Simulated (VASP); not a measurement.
# Cu3Sn: structure and properties in VASP, part 3 of 5

How well does AM05 reproduce what experiment finds for Cu3Sn? The cell is relaxed first, and properties follow on it. The start is a cell from a database of measured crystal structures.

VASP 6.6.1; AM05; plane waves and PAW (Cu, Sn_d).

So far. Step 3 (Second relaxation): It ends with a largest force of 0.010 eV/Å and a pressure of 0.00 GPa. The volume moved by under 0.01 %: the run met its threshold at the first step. Step 4 (Density, ELF and potential (AM05)): In this run the pressure is 0.15 GPa, small enough to go on. The relaxed cell has a, b, c = 4.266, 5.443, 4.728 Å (conventional setting).

**5. Band structure (AM05)**

Levels along the symmetry lines show where the bands peak and cross; KPOINTS_OPT computes them in the converged potential.

File INCAR:

```
SYSTEM = Cu3Sn
PREC = Accurate
ENCUT = 400
EDIFF = 1E-06
NELM = 100
ISMEAR = 1
SIGMA = 0.2
LREAL = .FALSE.
ALGO = Normal
GGA = AM
NBANDS = 70
LASPH = .TRUE.
LORBIT = 11
LWAVE = .FALSE.
LCHARG = .FALSE.
KPAR = 4
```

File POSCAR:

```
Cu3Sn
1.0
    4.2659436407      0.0000000000      0.0000000000
    0.0000000000      5.4434882120      0.0000000000
    0.0000000000      0.0000000000      4.7280877705
Cu Sn
6 2
Direct
    0.5000000000      0.0000000000      0.3039339253
    0.0000000000      0.5000000000      0.6960660747
    0.0000000000      0.2484963417      0.1575205400
    0.0000000000      0.7515036583      0.1575205400
    0.5000000000      0.7484963417      0.8424794600
    0.5000000000      0.2515036583      0.8424794600
    0.0000000000      0.0000000000      0.6599827050
    0.5000000000      0.5000000000      0.3400172950
```

File KPOINTS:

```
Automatic mesh
0
Gamma
6 5 6
0 0 0
```

File KPOINTS_OPT:

```
Line mode
12
Line-mode
Reciprocal
  0.00000000   0.00000000   0.00000000 GAMMA
 -0.50000000   0.00000000   0.00000000 X

 -0.50000000   0.00000000   0.00000000 X
 -0.50000000   0.00000000  -0.50000000 S

 -0.50000000   0.00000000  -0.50000000 S
  0.00000000   0.00000000  -0.50000000 Y

  0.00000000   0.00000000  -0.50000000 Y
  0.00000000   0.00000000   0.00000000 GAMMA

  0.00000000   0.00000000   0.00000000 GAMMA
  0.00000000  -0.50000000   0.00000000 Z

  0.00000000  -0.50000000   0.00000000 Z
 -0.50000000  -0.50000000   0.00000000 U

 -0.50000000  -0.50000000   0.00000000 U
 -0.50000000  -0.50000000  -0.50000000 R

 -0.50000000  -0.50000000  -0.50000000 R
  0.00000000  -0.50000000  -0.50000000 T

  0.00000000  -0.50000000  -0.50000000 T
  0.00000000  -0.50000000   0.00000000 Z

  0.00000000   0.00000000  -0.50000000 Y
  0.00000000  -0.50000000  -0.50000000 T

 -0.50000000  -0.50000000   0.00000000 U
 -0.50000000   0.00000000   0.00000000 X

 -0.50000000   0.00000000  -0.50000000 S
 -0.50000000  -0.50000000  -0.50000000 R
```

PAW data sets: Cu and Sn_d (PBE family, release 64).

Run with:

```sh
> mpirun -np 4 vasp_std
```

Output:

```text
[... set-up lines as in an earlier step ...]
 entering main loop
       N       E                     dE             d eps       ncg     rms          rms(c)
DAV:   1     0.909193230910E+03    0.90919E+03   -0.31299E+04  6836   0.203E+03
DAV:   2     0.136227712172E+03   -0.77297E+03   -0.72572E+03  6720   0.483E+02
DAV:   3    -0.295850817734E+02   -0.16581E+03   -0.15368E+03  6794   0.213E+02
DAV:   4    -0.390227871856E+02   -0.94377E+01   -0.93357E+01  7852   0.675E+01
DAV:   5    -0.392895654048E+02   -0.26678E+00   -0.26664E+00  9962   0.111E+01    0.213E+01
DAV:   6    -0.369710575852E+02    0.23185E+01   -0.53253E+01  8668   0.106E+02    0.133E+01
DAV:   7    -0.326459505960E+02    0.43251E+01   -0.13596E+01  8000   0.533E+01    0.235E+00
DAV:   8    -0.326491649285E+02   -0.32143E-02   -0.81142E-01  9720   0.969E+00    0.198E+00
DAV:   9    -0.325839776829E+02    0.65187E-01   -0.23321E-01  8428   0.672E+00    0.211E-01
DAV:  10    -0.325851184054E+02   -0.11407E-02   -0.15105E-02  9384   0.112E+00    0.239E-01
DAV:  11    -0.325842186189E+02    0.89979E-03   -0.29433E-03  7872   0.935E-01    0.722E-02
DAV:  12    -0.325842352097E+02   -0.16591E-04   -0.73905E-04  9930   0.472E-01    0.524E-02
DAV:  13    -0.325841947290E+02    0.40481E-04   -0.18834E-04  7526   0.186E-01    0.861E-03
DAV:  14    -0.325841968557E+02   -0.21267E-05   -0.26117E-05  8280   0.312E-02    0.714E-03
DAV:  15    -0.325841961147E+02    0.74101E-06   -0.27079E-06  5526   0.230E-02
   1 F= -.32584196E+02 E0= -.32585201E+02  d E =0.301411E-02
 Start KPOINTS_OPT (optional k-point list driver)
k-point batch [1-48\144]
       N       E                     dE             ncg
DAV:   1     0.534447185709E+05   -0.20133E+05     6966
DAV:   2     0.172185156164E+05   -0.36226E+05     6720
DAV:   3     0.945608928981E+04   -0.77624E+04     6788
DAV:   4     0.902341830182E+04   -0.43267E+03     7932
DAV:   5     0.901229669247E+04   -0.11122E+02     9838
DAV:   6     0.901201329826E+04   -0.28339E+00    10322
DAV:   7     0.901200692124E+04   -0.63770E-02    10108
DAV:   8     0.901200662350E+04   -0.29774E-03    10368
DAV:   9     0.901200661273E+04   -0.10770E-04     6786
DAV:  10     0.901200661157E+04   -0.11549E-05     4862
DAV:  11     0.901200661106E+04   -0.51455E-06     4536
[...]
k-point batch [97-144\144]
       N       E                     dE             ncg
DAV:   1     0.535067258790E+05   -0.45648E+05     6866
DAV:   2     0.172736138075E+05   -0.36233E+05     6720
DAV:   3     0.952309017801E+04   -0.77505E+04     6828
DAV:   4     0.908697835760E+04   -0.43611E+03     7842
DAV:   5     0.907578133952E+04   -0.11197E+02     9654
DAV:   6     0.907546129637E+04   -0.32004E+00    10324
DAV:   7     0.907545462196E+04   -0.66744E-02     9912
DAV:   8     0.907545424193E+04   -0.38003E-03    10446
DAV:   9     0.907545423145E+04   -0.10475E-04     6816
DAV:  10     0.907545423042E+04   -0.10315E-05     4812
DAV:  11     0.907545422997E+04   -0.45170E-06     4406
```

Wall time 3.4 min (4 MPI ranks of Intel Xeon Platinum 8375C at 2.90GHz (Ice Lake), shared host); peak memory 1.7 GiB; 13 min of CPU time.

From OUTCAR (step 5):

```text
   k-points           NKPTS =     48   k-points in BZ     NKDIM =     48   number of bands    NBANDS=     70

   NELECT =      94.0000    total number of electrons

 E-fermi :   9.4943

 k-point     1 :       0.0000    0.0000    0.0000
  band No.  band energies     occupation
    ...
     42       7.1157      2.00000
     43       7.2014      2.00000
     44       7.4476      2.00000
     45       7.7288      2.00000
     46       8.3819      2.00000
     47      10.3409     -0.00000
     48      11.1380     -0.00000
     49      11.6531     -0.00000
     50      11.9315     -0.00000
     51      12.5257     -0.00000
    ...

  Total        0.1174645      0.0453294      0.0661085      0.0000000      0.0000000      0.0000000
  in kB        1.7141118      0.6614743      0.9646948      0.0000000      0.0000000      0.0000000
  external PRESSURE =       1.1134270 kB  Pullay stress =       0.0000000 kB

 POSITION                                       TOTAL-FORCE (eV/Angst)
 -----------------------------------------------------------------------------------
      2.13297      0.00000      1.43703         0.000000     -0.000000     -0.009546
      0.00000      2.72174      3.29106         0.000000     -0.000000      0.009546
      0.00000      1.35269      0.74477         0.000000     -0.002955     -0.007085
      0.00000      4.09080      0.74477         0.000000      0.002955     -0.007085
      2.13297      4.07443      3.98332         0.000000     -0.002955      0.007085
      2.13297      1.36906      3.98332         0.000000      0.002955      0.007085
      0.00000      0.00000      3.12046         0.000000     -0.000000     -0.000095
      2.13297      2.72174      1.60763         0.000000     -0.000000      0.000095
 -----------------------------------------------------------------------------------
    total drift:                                0.000000      0.000000      0.000000

  FREE ENERGIE OF THE ION-ELECTRON SYSTEM (eV)
  ---------------------------------------------------
  free  energy   TOTEN  =       -32.5841961147 eV

  energy  without entropy=      -32.5872102292  energy(sigma->0) =      -32.58520082

[... 9 parts as in an earlier step ...]

[... 7 further parts left out ...]
```

Spin-orbit coupling is off here; with elements this heavy it splits and shifts levels by tenths of an eV or more.

This step gave:

| Quantity | Value |
| --- | --- |
| bands | 70 |
| pressure | 0.1113 GPa |

Electronic bands along the path, in eV, zero at the Fermi level; # counts the bands kept:

```tsv
point	#35	#36	#37	#38	#39	#40	#41	#42
Γ	-1.77	-1.11	0.85	1.64	2.16	2.44	3.03	3.45
0.55 of the way	-1.63	-1.24	0.07	0.10	1.97	2.12	3.45	3.56
X	-1.51	-1.51	-1.29	-1.29	1.30	1.30	4.66	4.66
0.55 of the way	-1.59	-1.59	-1.56	-1.56	1.83	1.83	2.65	2.65
S	-1.97	-1.97	-1.72	-1.72	0.96	0.96	1.99	1.99
0.45 of the way	-2.06	-1.74	-1.47	-1.13	1.57	2.52	2.67	3.01
Y	-1.50	-0.85	0.16	0.34	1.16	2.23	3.93	4.59
0.45 of the way	-1.44	-0.45	-0.10	1.11	1.73	2.15	3.20	3.99
Γ	-1.77	-1.11	0.85	1.64	2.16	2.44	3.03	3.45
0.55 of the way	-1.11	-0.45	0.04	0.44	1.36	1.40	2.33	4.80
Z	-0.62	-0.62	-0.24	-0.24	1.30	1.30	2.55	2.55
0.45 of the way	-0.50	-0.50	-0.42	-0.42	2.42	2.42	3.69	3.69
U	-0.13	-0.13	0.41	0.41	1.59	1.59	2.18	2.18
0.45 of the way	-1.39	-1.39	-1.20	-1.20	3.75	3.75	4.21	4.21
R	-2.33	-2.33	-2.14	-2.14	5.27	5.27	5.60	5.60
0.45 of the way	-1.33	-1.33	-1.08	-1.08	4.00	4.00	5.00	5.00
T	1.38	1.38	1.42	1.42	2.17	2.17	2.59	2.59
0.45 of the way	0.37	0.37	1.06	1.06	2.55	2.55	3.27	3.27
Z	-0.62	-0.62	-0.24	-0.24	1.30	1.30	2.55	2.55
jump to Y	-1.50	-0.85	0.16	0.34	1.16	2.23	3.93	4.59
0.45 of the way	-0.23	0.58	0.58	0.59	1.43	2.22	3.08	3.59
T	1.38	1.38	1.42	1.42	2.17	2.17	2.59	2.59
jump to U	-0.13	-0.13	0.41	0.41	1.59	1.59	2.18	2.18
0.45 of the way	-1.09	-1.09	0.61	0.61	1.33	1.33	2.65	2.65
X	-1.51	-1.51	-1.29	-1.29	1.30	1.30	4.66	4.66
jump to S	-1.97	-1.97	-1.72	-1.72	0.96	0.96	1.99	1.99
```

Of the projections kept (Cu, Sn), the largest for each band there; the rest of the weight can lie on other orbitals:

```tsv
point	#35	#36	#37	#38	#39	#40	#41	#42
Γ	Cu 0.95	Cu 0.87	Cu 0.71	Cu 0.56	Cu 0.51	Cu 0.66	Sn 0.60	Cu 0.81
X	Cu 0.87	Cu 0.87	Cu 0.87	Cu 0.87	Cu 0.80	Cu 0.80	Cu 0.69	Cu 0.69
S	Cu 0.87	Cu 0.87	Cu 0.80	Cu 0.80	Cu 0.74	Cu 0.74	Cu 0.89	Cu 0.89
Y	Cu 0.83	Cu 0.87	Cu 0.74	Cu 0.71	Cu 0.72	Cu 0.80	Sn 0.51	Cu 0.57
Γ	Cu 0.95	Cu 0.87	Cu 0.71	Cu 0.56	Cu 0.51	Cu 0.66	Sn 0.60	Cu 0.81
Z	Cu 0.79	Cu 0.79	Cu 0.75	Cu 0.75	Cu 0.72	Cu 0.72	Cu 0.82	Cu 0.82
```

There is no gap at this level.

**6. Total and projected DOS (AM05)**

Here the states are counted by energy and projected on the atoms. The mesh is finer than in the run before.

Edit INCAR of step 5 so:

```diff
@@ -5,3 +5,3 @@
 NELM = 100
-ISMEAR = 1
+ISMEAR = -5
 SIGMA = 0.2
@@ -16 +16,2 @@
 KPAR = 4
+NEDOS = 2001
```

POSCAR is that of step 5.

File KPOINTS:

```
Automatic mesh
0
Gamma
9 7 8
0 0 0
```

Run with:

```sh
> mpirun -np 4 vasp_std
```

Output:

```text
[... set-up lines as in an earlier step ...]
 entering main loop
       N       E                     dE             d eps       ncg     rms          rms(c)
DAV:   1     0.904907508394E+03    0.90491E+03   -0.31326E+04 14316   0.203E+03
DAV:   2     0.134696516397E+03   -0.77021E+03   -0.72368E+03 14000   0.480E+02
DAV:   3    -0.296558066789E+02   -0.16435E+03   -0.15248E+03 14194   0.213E+02
DAV:   4    -0.390075603741E+02   -0.93518E+01   -0.92501E+01 16356   0.672E+01
DAV:   5    -0.392705157556E+02   -0.26296E+00   -0.26285E+00 20880   0.110E+01    0.214E+01
DAV:   6    -0.369797070476E+02    0.22908E+01   -0.53635E+01 18074   0.106E+02    0.134E+01
DAV:   7    -0.326172794116E+02    0.43624E+01   -0.13673E+01 16604   0.535E+01    0.236E+00
DAV:   8    -0.326199222156E+02   -0.26428E-02   -0.81112E-01 20200   0.102E+01    0.199E+00
DAV:   9    -0.325596178835E+02    0.60304E-01   -0.20199E-01 17890   0.883E+00    0.704E-01
DAV:  10    -0.325550502460E+02    0.45676E-02   -0.46266E-02 17992   0.465E+00    0.225E-01
DAV:  11    -0.325557234775E+02   -0.67323E-03   -0.89110E-03 16460   0.776E-01    0.163E-01
DAV:  12    -0.325554304627E+02    0.29301E-03   -0.72480E-04 21336   0.399E-01    0.107E-01
DAV:  13    -0.325552435542E+02    0.18691E-03   -0.36298E-04 17970   0.340E-01    0.182E-02
DAV:  14    -0.325552522128E+02   -0.86586E-05   -0.12164E-04 18632   0.781E-02    0.691E-03
DAV:  15    -0.325552491720E+02    0.30407E-05   -0.11776E-05 15302   0.457E-02    0.719E-03
DAV:  16    -0.325552503592E+02   -0.11872E-05   -0.35475E-06 12770   0.282E-02    0.192E-03
DAV:  17    -0.325552497749E+02    0.58439E-06   -0.30138E-07  8548   0.647E-03
   1 F= -.32555250E+02 E0= -.32555250E+02  d E =0.000000E+00
 -----------------------------------------------------------------------------
|                                                                             |
|           W    W    AA    RRRRR   N    N  II  N    N   GGGG   !!!           |
|           W    W   A  A   R    R  NN   N  II  NN   N  G    G  !!!           |
|           W    W  A    A  R    R  N N  N  II  N N  N  G       !!!           |
|           W WW W  AAAAAA  RRRRR   N  N N  II  N  N N  G  GGG   !            |
|           WW  WW  A    A  R   R   N   NN  II  N   NN  G    G                |
|           W    W  A    A  R    R  N    N  II  N    N   GGGG   !!!           |
|                                                                             |
|     Tetrahedron method does not include variations of the Fermi             |
|     occupations, so forces and stress will be inaccurate. We suggest        |
|     using a different smearing scheme ISMEAR = 1 or 2 for metals in         |
|     relaxations.                                                            |
|                                                                             |
 -----------------------------------------------------------------------------
```

The job ended after 2.9 min (4 MPI ranks; peak memory 1.8 GiB).

From OUTCAR (step 6):

```text
   k-points           NKPTS =    100   k-points in BZ     NKDIM =    100   number of bands    NBANDS=     70

   NELECT =      94.0000    total number of electrons

 E-fermi :   9.4890

 k-point     1 :       0.0000    0.0000    0.0000
  band No.  band energies     occupation
    ...
     42       7.1111      2.00000
     43       7.2047      2.00000
     44       7.4486      2.00000
     45       7.7241      2.00000
     46       8.3831      2.00000
     47      10.3412     -0.06198
     48      11.1399      0.00000
     49      11.6544      0.00000
     50      11.9300      0.00000
     51      12.5224      0.00000
    ...

  Total        0.1867464      0.1414926      0.0566102      0.0000000      0.0000000      0.0000000
  in kB        2.7251146      2.0647445      0.8260894      0.0000000      0.0000000      0.0000000
  external PRESSURE =       1.8719829 kB  Pullay stress =       0.0000000 kB

 POSITION                                       TOTAL-FORCE (eV/Angst)
 -----------------------------------------------------------------------------------
      2.13297      0.00000      1.43703         0.000000      0.000000     -0.030664
      0.00000      2.72174      3.29106         0.000000      0.000000      0.030664
      0.00000      1.35269      0.74477         0.000000     -0.018446     -0.028471
      0.00000      4.09080      0.74477         0.000000      0.018446     -0.028471
      2.13297      4.07443      3.98332        -0.000000     -0.018446      0.028471
      2.13297      1.36906      3.98332        -0.000000      0.018446      0.028471
      0.00000      0.00000      3.12046         0.000000      0.000000     -0.013539
      2.13297      2.72174      1.60763         0.000000      0.000000      0.013539
 -----------------------------------------------------------------------------------
    total drift:                                0.000000      0.000000      0.000000

  FREE ENERGIE OF THE ION-ELECTRON SYSTEM (eV)
  ---------------------------------------------------
  free  energy   TOTEN  =       -32.5552497749 eV

  energy  without entropy=      -32.5552497749  energy(sigma->0) =      -32.55524977

[... 7 parts as in an earlier step ...]

[... 9 further parts left out ...]
```

With tetrahedra the forces and stress of a metal are not exact derivatives of the energy.

This step gave:

```yaml
scf_cycles: 17
irreducible_k_points: 100
free_energy_toten: -32.56 eV
fermi_energy: 9.489 eV
pressure: 0.1872 GPa
dos_at_the_fermi_level: 2.291 states/eV/cell
```

The density of states has structure finer than the step of the table below, so its rows give means over 0.5 eV, whole bins alone (the curve runs from -12.0 to 3.27 eV). Peaks (eV: height): total -4.60: 16.0, -3.93: 32.7, -3.34: 29.4, -2.75: 33.5; Cu d -4.60: 10.9, -4.01: 27.5, -3.34: 26.5, -2.75: 31.6; Cu p -4.85: 0.430, -4.60: 0.537, -3.93: 0.943, 2.35: 0.462; Sn p -6.35: 0.548, -4.85: 0.840, -4.60: 1.08, -4.18: 0.577; Cu s -6.60: 0.785, -4.85: 0.628, -4.60: 0.626, 2.35: 0.582.

States under -12.0 eV and over 3.3 eV are left out. Density of states against energy, zero at the Fermi level; means over each step; values in states/eV/cell:

```tsv
energy (eV)	total	Cu d	Cu p	Sn p	Cu s	Sn s
-11.5	0.205	2.2e-4	0.00215	0.00103	0.0529	0.0717
-11.0	0.614	0.00282	0.0144	0.00653	0.144	0.219
-10.5	1.00	0.00965	0.0394	0.0154	0.200	0.374
-10.0	1.15	0.0214	0.0611	0.0215	0.190	0.450
-9.5	1.35	0.0451	0.0879	0.0257	0.175	0.563
-9.0	2.40	0.143	0.174	0.0348	0.213	1.08
-8.5	1.25	0.117	0.0920	0.0129	0.0615	0.605
-8.0	0.0423	0.00562	0.00286	3.7e-4	9.2e-4	0.0212
-7.5	0.210	0.0136	0.0114	0.0302	0.0641	0.00694
-7.0	1.34	0.140	0.0835	0.196	0.348	0.0601
-6.5	3.17	0.513	0.202	0.469	0.693	0.150
-6.0	2.30	0.585	0.143	0.317	0.390	0.117
-5.5	2.98	1.05	0.182	0.391	0.393	0.0789
-5.0	5.81	3.00	0.293	0.596	0.469	0.0458
-4.5	11.9	8.47	0.372	0.650	0.364	0.0161
-4.0	22.4	18.6	0.580	0.414	0.209	0.0269
-3.5	23.2	20.6	0.448	0.319	0.0740	0.0203
-3.0	27.5	25.7	0.254	0.144	0.0755	0.0273
-2.5	23.3	21.9	0.254	0.147	0.127	0.0569
-2.0	5.17	4.03	0.248	0.211	0.143	0.0663
-1.5	3.80	2.38	0.309	0.297	0.160	0.0955
-1.0	3.26	1.64	0.358	0.343	0.178	0.110
-0.5	2.65	1.13	0.333	0.328	0.166	0.101
0.0	2.21	0.788	0.319	0.322	0.138	0.0881
0.5	1.68	0.532	0.257	0.266	0.104	0.0692
1.0	1.18	0.341	0.166	0.182	0.0978	0.0631
1.5	2.24	0.579	0.265	0.203	0.320	0.234
2.0	2.50	0.558	0.315	0.210	0.399	0.232
2.5	2.83	0.590	0.372	0.285	0.461	0.186
3.0	2.75	0.522	0.383	0.297	0.455	0.141
```

The finer mesh and the other smearing move the Fermi level by -0.01 eV from the 6×5×6 run, a small shift, which tests the Fermi level alone. Of the states within 0.3 eV of the Fermi level, the largest shares in the PAW spheres are Cu d 36 %, Sn p 15 % and Cu p 14 %. The rest lies in smaller channels or between the spheres.

(Continued in part 4 of 5.)

[Lines on the potential files, build, host, timing and source positions are cut from VASP's logs without a mark.]

[Logs are printed without paths, hosts, clocks, repeated set-up lines and the standing remarks that a program may print on its own settings, such as how far it seeks lower states.]

[Hosts, paths, dates, database ids (printed as entryN), source tags and the programs' standing remarks are cut or masked in the printed files.]

[A measured line is paired with the nearest computed mode of its activity, which favours agreement.]

[In band tables of VASP the shares of atoms and orbitals are scaled to a sum of 1 inside the atoms' spheres.]
